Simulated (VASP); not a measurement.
VASP runs on BaTiO3 (space group P1) share one base input (LDA (Ceperley-Alder, Perdew-Zunger), plane waves, VASP's LDA PAW potentials (set 64)) and change the settings named in each case.

### INCAR
```
ALGO = Normal
EDIFF = 1E-6
ENCUT = 400
ISIF = 2
ISMEAR = 0
LASPH = .TRUE.
LCHARG = .FALSE.
LMAXMIX = 4
LREAL = .FALSE.
LWAVE = .FALSE.
NELM = 100
PREC = Accurate
SIGMA = 0.01
SYSTEM = BaTiO3
```

POSCAR:
```
BaTiO3
1
    2.8482550000     1.6444410000     2.3355600000
   -2.8482550000     1.6444410000     2.3355600000
    0.0000000000    -3.2888820000     2.3355600000
Ba Ti O
1 1 3
Direct
 -0.0126960000   0.0040130000   0.0218730000
  0.5154800000   0.5228750000   0.4994500000
  0.4817780000   0.9466110000   0.4788790000
  0.4936960000   0.4977250000   0.9683130000
  0.9928320000   0.4998670000   0.5025750000
```

**KPOINTS**
```
Automatic mesh
0
Gamma
5 5 5
0 0 0
```

POTCAR, in this order: Ba_sv Ti_sv O (LDA.64 set). Program: vasp_std.

```json
[
 {"change": "base run", "E(σ→0) (eV/atom)": "-8.7739", "pressure (GPa)": "-6.66", "largest force (eV/Å)": "2.642"},
 {"change": "GGA = PS, POTCAR Ba_sv Ti_sv O (PBE.64 set)", "E(σ→0) (eV/atom)": "-8.3495", "pressure (GPa)": "-2.54", "largest force (eV/Å)": "2.764"},
 {"change": "GGA_COMPAT = .FALSE., LNONCOLLINEAR = .TRUE., LSORBIT = .TRUE., MAGMOM = 0.0 0.0 0.0 0.0 0.0 0.0 0.0 0.0 0.0 0.0 0.0 0.0 0.0 0.0 0.0, program vasp_ncl", "E(σ→0) (eV/atom)": "-8.8153", "pressure (GPa)": "-6.64", "largest force (eV/Å)": "2.641"},
 {"change": "KPOINTS 3×3×3 Γ-centred mesh", "E(σ→0) (eV/atom)": "-8.7669", "pressure (GPa)": "-6.61", "largest force (eV/Å)": "2.590"},
 {"change": "LDAU = .TRUE., LDAUJ = 0 0 0, LDAUL = -1 2 -1, LDAUTYPE = 2, LDAUU = 0 7.0 0", "E(σ→0) (eV/atom)": "-7.7749", "pressure (GPa)": "(withheld)", "largest force (eV/Å)": "(withheld)"}
]
```

**Question.** Fill in the missing entries.

**Answer.** 
- LDAU = .TRUE., LDAUJ = 0 0 0, LDAUL = -1 2 -1, LDAUTYPE = 2, LDAUU = 0 7.0 0, pressure (GPa): 0.03
- LDAU = .TRUE., LDAUJ = 0 0 0, LDAUL = -1 2 -1, LDAUTYPE = 2, LDAUU = 0 7.0 0, largest force (eV/Å): 4.768

Energies of different potentials or functionals have different zeros.  Unless said otherwise, spin-orbit coupling is left out, though it shifts the bands of the heavy elements here. At 400 eV the pressure can carry a Pulay error.

Left out are runs that ran out of time, are held back, or changed the cell or the kind of run, fixed moments of cells without a moment, rows past the twelfth, gaps on odd meshes, pressures of charged cells and columns that move by less than the noise.

The structure comes from a computed database's BaTiO3 entry; how it stands against other phases isn't given here. The cell was not relaxed at this level, its atoms were moved at random.
